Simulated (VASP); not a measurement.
```
ZnS
1.0
    5.29380     0.00000     0.00000
    0.00000     3.74863     0.00000
    0.00000     0.00000     3.74863
Zn S
2 2
Cartesian
  0.00000   0.00000   0.00000
  2.64690   1.87431   1.87431
  1.32345   0.00000   1.87431
  3.97035   1.87431   0.00000
```

Computed with LDA (Ceperley-Alder, Perdew-Zunger), VASP's LDA PAW potentials (set 64) (plane waves; VASP). Settings: 400 eV cut-off, 4×5×5 Γ-centred mesh, Gaussian smearing of 0.050 eV, potentials Zn S.

### Question
Estimate the energy per atom (σ→0) and the band gap (on the k-mesh).

### Answer

```
Property                          Result
------------------------  --------------
band gap (on the k-mesh)         2.15 eV
energy per atom (σ→0)     -4.101 eV/atom
```

The compound is ZnS in the zinc blende structure. It was relaxed first, which changed the volume by -6 %. The start is the result of an earlier pass.
